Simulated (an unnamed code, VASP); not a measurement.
# Cross-check of SiWSe2S2 (1T-SiS2 under 2H-WSe2, AB) between VASP and the unnamed code, part 2 of 2

Wanted: the spread between two codes on one cell, functional and k mesh. Of the first pair: The structure shown is the start of the unnamed-code relaxation below; VASP solves that cell, so the two are compared at the walk's first step.

VASP 6.6.1 and the unnamed code.

So far: The starting structure; the unnamed code: relaxation, PBE with D3(BJ).

## Step 3: VASP: single point, PBE with D3(BJ), start cell, pair 1

Level of this step: PBE with D3(BJ), no spin polarisation; plane waves and PAW (S, Si, Se, W) (VASP).

The same cell, functional, mesh and smearing now go to VASP, with its own data sets.

Lines of VASP's logs that name or quote its potential files are left out.

INCAR

```
SYSTEM = SiWSe2S2
PREC = Accurate
ENCUT = 520
EDIFF = 1E-06
NELM = 120
ISMEAR = -1
SIGMA = 0.05
LREAL = .FALSE.
ALGO = Normal
GGA = PE
IVDW = 12
NBANDS = 23
LASPH = .TRUE.
LORBIT = 11
LWAVE = .FALSE.
LCHARG = .FALSE.
ISIF = 2
LDIPOL = .TRUE.
IDIPOL = 3
DIPOL = 0.5 0.5 0.489
LVHAR = .TRUE.
GGA_COMPAT = .FALSE.
EFERMI = MIDGAP
NELMDL = -8
KPAR = 2
```

POSCAR

```
SiWSe2S2
1.0
    3.3100000000      0.0000000000      0.0000000000
   -1.6550000000      2.8665440000      0.0000000000
    0.0000000000      0.0000000000     48.1792020000
S Si Se W
2 1 2 1
Direct
    0.6666667248      0.3333334496      0.4109657109
    0.3333332752      0.6666665504      0.4480948854
    0.0000000000      0.0000000000      0.4295302982
    0.6666667248      0.3333334496      0.5114002096
    0.6666667248      0.3333334496      0.5890342891
    0.3333332752      0.6666665504      0.5502172493
```

KPOINTS

```
Automatic mesh
0
Gamma
12 12 1
0 0 0
```

PAW data sets: S, Si, Se and W (PBE family, release 64).

Started as:

```sh
$ mpirun -np 2 vasp_std
```

Numbers of over 12 decimals in the logs are rounded to 6 here.

The log of the run:

```text
[banner, memory and clock lines left out]
running    2 mpi-ranks, on    1 nodes
 distrk:  each k-point on    1 cores,    2 groups
 distr:  one band on    1 cores,    1 groups

 POSCAR found type information on POSCAR S SiSeW
 POSCAR found :  4 types and       6 ions
 LDA part: xc-table for (Slater+PW92), standard interpolation
 POSCAR, INCAR and KPOINTS ok, starting setup
 FFT: planning ... GRIDC
 FFT: planning ... GRID_SOFT
 FFT: planning ... GRID
 WAVECAR not read
 entering main loop
       N       E                     dE             d eps       ncg     rms          rms(c)
DAV:   1     0.295862650342E+03    0.29586E+03   -0.11089E+04   890   0.106E+03
DAV:   2     0.837902789771E+01   -0.28748E+03   -0.27687E+03  1399   0.204E+02
DAV:   3    -0.339392326753E+02   -0.42318E+02   -0.41886E+02  1099   0.930E+01
DAV:   4    -0.354659940761E+02   -0.15268E+01   -0.15172E+01  1294   0.206E+01
DAV:   5    -0.355059794623E+02   -0.39985E-01   -0.39938E-01  1260   0.292E+00
DAV:   6    -0.355067432472E+02   -0.76378E-03   -0.76352E-03  1302   0.413E-01
DAV:   7    -0.355067705067E+02   -0.27259E-04   -0.27249E-04  1298   0.656E-02
DAV:   8    -0.355067716547E+02   -0.11480E-05   -0.11479E-05  1205   0.105E-02    0.250E+01
DAV:   9    -0.341727815482E+02    0.13340E+01   -0.66799E+00  1233   0.130E+01    0.126E+01
DAV:  10    -0.344513333999E+02   -0.27855E+00   -0.74343E+00  1175   0.154E+01    0.845E+00
DAV:  11    -0.336252146024E+02    0.82612E+00   -0.21906E+00  1133   0.948E+00    0.158E+00
DAV:  12    -0.336153720069E+02    0.98426E-02   -0.31198E-01  1029   0.381E+00    0.743E-01
DAV:  13    -0.336090694397E+02    0.63026E-02   -0.71446E-02  1086   0.157E+00    0.483E-01
DAV:  14    -0.336076488920E+02    0.14205E-02   -0.11224E-02  1141   0.817E-01    0.238E-01
[...]
DAV:  23    -0.336074557855E+02   -0.25193E-04   -0.89876E-07   779   0.393E-03    0.178E-03
DAV:  24    -0.336074679448E+02   -0.12159E-04   -0.37149E-07   810   0.270E-03    0.107E-03
DAV:  25    -0.336074771607E+02   -0.92159E-05   -0.16919E-07   717   0.172E-03    0.642E-04
DAV:  26    -0.336074854148E+02   -0.82541E-05   -0.10070E-07   661   0.116E-03    0.484E-04
DAV:  27    -0.336074910798E+02   -0.56650E-05   -0.17085E-07   742   0.102E-03    0.292E-04
DAV:  28    -0.336074928967E+02   -0.18169E-05   -0.33447E-08   661   0.604E-04    0.189E-04
DAV:  29    -0.336074941212E+02   -0.12246E-05   -0.22196E-08   640   0.421E-04    0.104E-04
DAV:  30    -0.336074946238E+02   -0.50251E-06   -0.60592E-09   542   0.237E-04
   1 F= -.35723263E+02 E0= -.35723259E+02  d E =-.722451E-05
```

From OUTCAR (step 3):

```text
ion  position               nearest neighbor table
   1  0.667  0.333  0.411-   3 2.11   3 2.11   3 2.11   2 2.62   2 2.62   2 2.62
   2  0.333  0.667  0.448-   3 2.11   3 2.11   3 2.11   1 2.62   1 2.62   1 2.62
   3  0.000  0.000  0.430-   2 2.11   1 2.11   2 2.11   2 2.11   1 2.11   1 2.11
   4  0.667  0.333  0.511-   6 2.67   6 2.67   6 2.67
   5  0.667  0.333  0.589-   6 2.67   6 2.67   6 2.67
   6  0.333  0.667  0.550-   4 2.67   4 2.67   5 2.67   5 2.67   4 2.67   5 2.67

  LATTYP: Found a hexagonal cell.
 ALAT       =     3.3100000000
 C/A-ratio  =    14.5556501511

 Subroutine GETGRP returns: Found  6 space group operations
 (whereof  6 operations were pure point group operations)

The static configuration has the point symmetry C_3v.

 Found     19 irreducible k-points:

   k-points           NKPTS =     19   k-points in BZ     NKDIM =     19   number of bands    NBANDS=     23

   dimension x,y,z NGX =    28 NGY =   28 NGZ =  360
   dimension x,y,z NGXF=    56 NGYF=   56 NGZF=  720

   ENCUT  =  520.0 eV  38.22 Ry    6.18 a.u.   6.15  6.15 89.58*2*pi/ulx,y,z

   NELECT =      34.0000    total number of electrons

 k-points in reciprocal lattice and weights: Automatic mesh
   0.00000000  0.00000000  0.00000000       0.007
   0.08333333  0.00000000  0.00000000       0.042
   0.16666667  0.00000000  0.00000000       0.042
   0.25000000 -0.00000000  0.00000000       0.042
   0.33333333 -0.00000000  0.00000000       0.042
   0.41666667  0.00000000  0.00000000       0.042
   0.50000000 -0.00000000  0.00000000       0.021
   0.08333333  0.08333333  0.00000000       0.042
   0.16666667  0.08333333  0.00000000       0.083
[...]
0.33333333  0.25000000  0.00000000       0.083
   0.33333333  0.33333333  0.00000000       0.014

 dipolmoment           0.000000      0.000000      0.003869 electrons x Angstroem

 average (electrostatic) potential at core
       1 -94.5294       2 -94.5412       3 -92.7491       4 -60.5019       5 -60.4864
       6 -48.3107

 E-fermi :  -1.8009

 k-point     1 :       0.0000    0.0000    0.0000
  band No.  band energies     occupation
    ...
     13      -3.7455      2.00000
     14      -3.5358      2.00000
     15      -2.8198      2.00000
     16      -2.8021      2.00000
     17      -2.8021      2.00000
     18      -0.0993      0.00000
     19      -0.0089      0.00000
     20       0.3638      0.00000
     21       0.3638      0.00000
     22       0.5005      0.00000
    ...

 k-point     2 :       0.0833    0.0000    0.0000
  band No.  band energies     occupation
    ...
     13      -3.6513      2.00000
     14      -3.3456      2.00000
     15      -2.9728      2.00000
     16      -2.9695      2.00000
     17      -2.6982      2.00000
     18      -0.1079      0.00000
     19       0.1743      0.00000
     20       0.2543      0.00000
     21       0.2859      0.00000
     22       0.4239      0.00000
    ...

 k-point     3 :       0.1667    0.0000    0.0000
  band No.  band energies     occupation
    ...
     13      -3.5257      2.00000
     14      -3.3992      2.00000
     15      -3.3595      2.00000
     16      -3.1984      2.00000
     17      -2.7618      2.00000
     18      -0.6860      0.00000
     19      -0.0454      0.00000
     20       0.0149      0.00000
     21       0.1706      0.00000
     22       0.8640      0.00000
    ...

 Edisp (eV)   -2.11577

  Total       8.12382     8.12382     0.78164     0.00000     0.00000    -0.00000
  in kB      28.47242    28.47242     2.73951     0.00000     0.00000    -0.00000
  external pressure =       19.89 kB  Pullay stress =        0.00 kB

  energy-cutoff  :      520.00
  volume of cell :      457.14
      direct lattice vectors                 reciprocal lattice vectors
     3.310000000  0.000000000  0.000000000     0.302114804  0.174426068  0.000000000
    -1.655000000  2.866544000  0.000000000     0.000000000  0.348852137  0.000000000
     0.000000000  0.000000000 48.179202000     0.000000000  0.000000000  0.020755844

 POSITION                                       TOTAL-FORCE (eV/Angst)
 -----------------------------------------------------------------------------------
      1.65500      0.95551     19.80000         0.000000     -0.000000     -6.137864
     -0.00000      1.91103     21.58885        -0.000000      0.000000      6.128929
      0.00000      0.00000     20.69443         0.000000     -0.000000      0.056864
      1.65500      0.95551     24.63885         0.000000     -0.000000      2.614806
      1.65500      0.95551     28.37920        -0.000000      0.000000     -2.668059
     -0.00000      1.91103     26.50903         0.000000     -0.000000      0.005324
 -----------------------------------------------------------------------------------
    total drift:                                0.000000     -0.000236      0.000187

  FREE ENERGIE OF THE ION-ELECTRON SYSTEM (eV)
  ---------------------------------------------------
  free  energy   TOTEN  =       -35.7232627148 eV

  energy  without entropy=      -35.7232554903  energy(sigma->0) =      -35.72325910

 vacuum level on the upper side and lower side of the slab         2.699         2.625

 total charge
# of ion       s       p       d       tot
------------------------------------------
    1        1.350   2.560   0.000   3.910
    2        1.351   2.557   0.000   3.908
    3        0.682   0.986   0.000   1.668
    4        1.483   2.259   0.050   3.792
    5        1.480   2.261   0.048   3.789
    6        0.482   0.499   3.915   4.895
--------------------------------------------------
tot          6.827  11.122   4.012  21.961

[... 3 further parts left out ...]
```

This run has no spin polarisation, so a moment on W, if there is one, isn't seen. The data set W keeps the semicore shell frozen, which is cheaper and a little less accurate.

## Step 4: Differences

Known differences besides the potentials themselves: the unnamed code cuts the interaction across the vacuum, VASP repeats the sheet with a dipole correction (LDIPOL); the data sets hold 62 valence electrons in the unnamed code (on its default PAW (the set named soft_2) files) and 34 in VASP; the cutoff is 420 eV in the unnamed code and 520 eV in VASP. Total energies have different zeros and are not compared.

Forces (eV/Å; atoms numbered as in POSCAR):

```csv
atom,"unnamed code x, y, z","VASP x, y, z"
S1,"0.000, 0.000, -6.170","0.000, 0.000, -6.138"
S2,"0.000, 0.000, 6.161","0.000, 0.000, 6.129"
Si3,"0.000, 0.000, 0.057","0.000, 0.000, 0.057"
Se4,"0.000, 0.000, 2.548","0.000, 0.000, 2.615"
Se5,"0.000, 0.000, -2.600","0.000, 0.000, -2.668"
W6,"0.000, 0.000, 0.004","0.000, 0.000, 0.005"
```

The forces differ by 25 meV/Å r.m.s., which is 1.1 % of the r.m.s. force of 2.226 eV/Å (both taken over all components). Where the cell holds vacuum, a pressure given here is an average over it and none of the material.

## Step 5: unnamed code: relaxation, PBE with D3(BJ)

This run makes the geometry at which the two programs are then compared.

The structure compared here is the end of the unnamed-code relaxation.

This is the run of step 2 again, met here at its other cell.

## Step 6: VASP: single point, PBE with D3(BJ), relaxed cell, pair 2

The same cell, functional, mesh and smearing now go to VASP, with its own data sets.

INCAR: that of step 3 with these lines changed.

```diff
@@ -19,3 +19,3 @@
 IDIPOL = 3
-DIPOL = 0.5 0.5 0.489
+DIPOL = 0.5 0.5 0.49
 LVHAR = .TRUE.
```

POSCAR

```
SiWSe2S2
1.0
    3.2772340991      0.0000000000      0.0000000000
   -1.6386170495      2.8381679840      0.0000000000
    0.0000000000      0.0000000000     48.1792023162
S Si Se W
2 1 2 1
Direct
    0.6666666667      0.3333333333      0.3998319557
    0.3333333333      0.6666666667      0.4547084990
    0.0000000000      0.0000000000      0.4272806130
    0.6666666667      0.3333333333      0.5174580033
    0.6666666667      0.3333333333      0.5874935433
    0.3333333333      0.6666666667      0.5524700427
```

KPOINTS is that of step 3.

Started as:

```sh
$ mpirun -np 2 vasp_std
```

The log of the run:

```text
[... set-up lines as in an earlier step ...]
 entering main loop
       N       E                     dE             d eps       ncg     rms          rms(c)
DAV:   1     0.287160030172E+03    0.28716E+03   -0.11098E+04   906   0.106E+03
DAV:   2     0.379722568880E+01   -0.28336E+03   -0.27226E+03  1377   0.203E+02
DAV:   3    -0.368422673057E+02   -0.40639E+02   -0.40259E+02  1085   0.902E+01
DAV:   4    -0.381875140242E+02   -0.13452E+01   -0.13365E+01  1262   0.198E+01
[...]
DAV:  28    -0.369213690135E+02   -0.17528E-05   -0.19823E-08   661   0.507E-04    0.225E-04
DAV:  29    -0.369213701479E+02   -0.11344E-05   -0.31737E-08   703   0.453E-04    0.190E-04
DAV:  30    -0.369213704388E+02   -0.29097E-06   -0.45980E-09   612   0.210E-04
   1 F= -.39029247E+02 E0= -.39028724E+02  d E =-.104553E-02
```

Parts of OUTCAR (step 6):

```text
 Edisp (eV)   -2.10788

  Total      -0.25616    -0.25616    -0.23501    -0.00000     0.00000     0.00000
  in kB      -0.91583    -0.91583    -0.84021    -0.00000     0.00000     0.00000
  external pressure =       -0.89 kB  Pullay stress =        0.00 kB

 POSITION                                       TOTAL-FORCE (eV/Angst)
 -----------------------------------------------------------------------------------
      1.63862      0.94606     19.26358         0.000000      0.000000      0.022131
     -0.00000      1.89211     21.90749        -0.000000     -0.000000     -0.023187
      0.00000      0.00000     20.58604        -0.000000      0.000000      0.001153
      1.63862      0.94606     24.93071         0.000000     -0.000000      0.043781
      1.63862      0.94606     28.30497         0.000000     -0.000000     -0.043906
     -0.00000      1.89211     26.61757        -0.000000      0.000000      0.000027
 -----------------------------------------------------------------------------------
    total drift:                                0.000000     -0.000000     -0.000364

  FREE ENERGIE OF THE ION-ELECTRON SYSTEM (eV)
  ---------------------------------------------------
  free  energy   TOTEN  =       -39.0292465920 eV

  energy  without entropy=      -39.0282010608  energy(sigma->0) =      -39.02872383

[... 1 part as in an earlier step ...]

[... 2 further parts left out ...]
[key lines of the parts left out:]
E-fermi :  -2.2666
```

## Step 7: Side by side

What differs besides the data sets and the points named for the pairs above, as far as they apply: the data sets hold 62 valence electrons in the unnamed code (on its default PAW (the set named soft_2) files) and 34 in VASP. Total energies have different zeros and are not compared.

Both answers:

```csv
quantity,unnamed code,VASP,difference
gap on the k mesh (eV),0.239,0.256,-0.017
```

The largest component of a force difference here is 45 meV/Å. A gap on the mesh is an upper bound, since the band edges may lie between its points; neither run holds spin-orbit coupling, which can move the band edges of a compound of W. Where the cell holds vacuum, a pressure given here is an average over it and none of the material.

## Step 8: Results

```
r.m.s. force difference (single point, PBE with D3(BJ), start cell, pair 1)   : 1.1 % of the r.m.s. force
r.m.s. force difference (single point, PBE with D3(BJ), relaxed cell, pair 2) : 16 meV/Å
```

What this shows: The r.m.s. force difference is 16 meV/Å (single point, PBE with D3(BJ), relaxed cell, pair 2), beyond the 12 meV/Å picked in this series as the mark of a large difference. The data sets hold unlike numbers of valence electrons (62 in the unnamed code and 34 in VASP), so part of the differences may come from the potentials. What causes the difference of the single point, PBE with D3(BJ), relaxed cell, pair 2 pair stays open here. How closely two codes agree says nothing of how well the functional describes the real material.

[Lines on the potential files, build, host, timing and source positions are cut from VASP's logs without a mark.]

[Logs are printed without paths, hosts, clocks, repeated set-up lines and the standing remarks that a program may print on its own settings, such as how far it seeks lower states.]

[Hosts, paths, dates, database ids (printed as entryN), source tags and the programs' standing remarks are cut or masked in the printed files.]

[VASP runs that did not converge can be left out without a line of their own.]
